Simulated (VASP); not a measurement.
LiCl (rock salt), at 1.04 of the tabulated volume:

```
LiCl
1.0
    0.00000     2.60382     2.60382
    2.60382     0.00000     2.60382
    2.60382     2.60382     0.00000
Li Cl
1 1
Direct
  0.00000   0.00000   0.00000
  0.50000   0.50000   0.50000
```

The lowest empty band near Γ, direction [110], from PBE with spin-orbit coupling in VASP (PAW); its two spin partners are averaged. The gap over the points computed is 6.04 eV, and the next band on that side lies 5.81 eV away at the edge.

Settings: 520 eV cut-off, 10×10×10 Γ-centred mesh, Gaussian smearing of 0.050 eV, potentials Li_sv Cl.

```csv
distance from the edge in k (1/Å),distance in energy (meV)
0.025,5.1
0.035,10.0
0.050,20.3
0.070,39.5
```

Task: Fit E(1 + αE) = ħ²k²/2m* (ħ²/2m0 = 3.810 eV Å²) and predict the row at 0.095 1/Å.

Result: The rows don't resolve α, so a parabola serves: the electron mass is m* = 0.472 m0, and so 72.9 meV. The run gave 72.1 meV, -0.8 meV from the fit.

Left out are points under 3 meV from the edge, since the levels carry 0.1 meV, and points farther than half the way to the next band.

The compound is LiCl in the rock salt structure. The cell was not relaxed at this level.
